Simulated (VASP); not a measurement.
OSZICAR of a VASP run on Sr:

### OSZICAR
```
       N       E                     dE             d eps       ncg     rms          rms(c)
DAV:   1     0.179755261780E+04    0.17976E+04   -0.10998E+05  1068   0.118E+03
DAV:   2     0.137503951234E+03   -0.16600E+04   -0.16272E+04  1098   0.322E+02
DAV:   3    -0.309649660018E+02   -0.16847E+03   -0.16513E+03  1416   0.666E+01
DAV:   4    -0.479060949525E+02   -0.16941E+02   -0.16695E+02  1448   0.208E+01
DAV:   5    -0.490894913326E+02   -0.11834E+01   -0.11761E+01  1344   0.410E+00    0.637E+01
DAV:   6    -0.490244766732E+02    0.65015E-01   -0.58553E-01  1248   0.207E+00    0.362E+01
DAV:   7    -0.489758050114E+02    0.48672E-01   -0.33689E-01  1320   0.202E+00    0.123E+00
DAV:   8    -0.489770094198E+02   -0.12044E-02   -0.20972E-02  1392   0.290E-01    0.476E-01
DAV:   9    -0.489775504321E+02   -0.54101E-03   -0.14356E-03  1488   0.815E-02    0.124E-01
DAV:  10    -0.489777264897E+02   -0.17606E-03   -0.23473E-04  1200   0.424E-02    0.226E-01
DAV:  11    -0.489777181073E+02    0.83823E-05   -0.13774E-05  1288   0.102E-02    0.344E-02
DAV:  12    -0.489777142165E+02    0.38908E-05   -0.16055E-06  1144   0.186E-03    0.361E-03
DAV:  13    -0.489777120126E+02    0.22039E-05   -0.14716E-07   744   0.952E-04    0.165E-03
DAV:  14    -0.489777119080E+02    0.10464E-06   -0.47816E-08   720   0.446E-04    0.253E-04
DAV:  15    -0.489777118296E+02    0.78388E-07   -0.20999E-08   704   0.322E-04
   1 F= -.48977712E+02 E0= -.48900559E+02  d E =-.154305E+00
 Found     1 degrees of freedom:
       N       E                     dE             d eps       ncg     rms          rms(c)
DAV:   1    -0.489766386995E+02    0.10732E-02   -0.56190E-01  1340   0.148E+00    0.206E-01
DAV:   2    -0.489774367999E+02   -0.79810E-03   -0.11494E-02  1416   0.206E-01    0.837E-02
DAV:   3    -0.489775238567E+02   -0.87057E-04   -0.11426E-03  1992   0.419E-02    0.341E-02
DAV:   4    -0.489775274003E+02   -0.35435E-05   -0.16791E-05  2032   0.674E-03    0.202E-02
DAV:   5    -0.489775286678E+02   -0.12676E-05   -0.24047E-06  1656   0.356E-03    0.816E-03
DAV:   6    -0.489775289323E+02   -0.26441E-06   -0.78078E-07  1832   0.177E-03    0.278E-03
DAV:   7    -0.489775289214E+02    0.10856E-07   -0.82803E-08   968   0.843E-04
   2 F= -.48977529E+02 E0= -.48900385E+02  d E =-.154288E+00
       N       E                     dE             d eps       ncg     rms          rms(c)
DAV:   1    -0.489741563554E+02    0.33726E-02   -0.21071E+00  1312   0.282E+00    0.404E-01
DAV:   2    -0.489771927138E+02   -0.30364E-02   -0.43877E-02  1400   0.402E-01    0.160E-01
DAV:   3    -0.489775105661E+02   -0.31785E-03   -0.41648E-03  2048   0.802E-02    0.662E-02
DAV:   4    -0.489775230586E+02   -0.12493E-04   -0.63464E-05  1888   0.139E-02    0.381E-02
DAV:   5    -0.489775278906E+02   -0.48320E-05   -0.10139E-05  1832   0.755E-03    0.154E-02
DAV:   6    -0.489775289119E+02   -0.10212E-05   -0.29605E-06  1936   0.346E-03    0.551E-03
DAV:   7    -0.489775289075E+02    0.43765E-08   -0.40003E-07  1448   0.168E-03
   3 F= -.48977529E+02 E0= -.48900385E+02  d E =-.154288E+00
```

Question: Which electronic solver shows in the log?

Answer: It is blocked Davidson (ALGO = Normal, or the opening steps of other solvers). The INCAR had ALGO = Normal.

Question: Can the final energy be trusted as converged?

Answer: The calculation finished and met its thresholds. It stopped with EDIFF = 1E-7, NELM = 100 (PBEsol GGA, plane waves, VASP's PBE PAW potentials (set 64)).

The cell is a supercell, built from Sr (fcc).
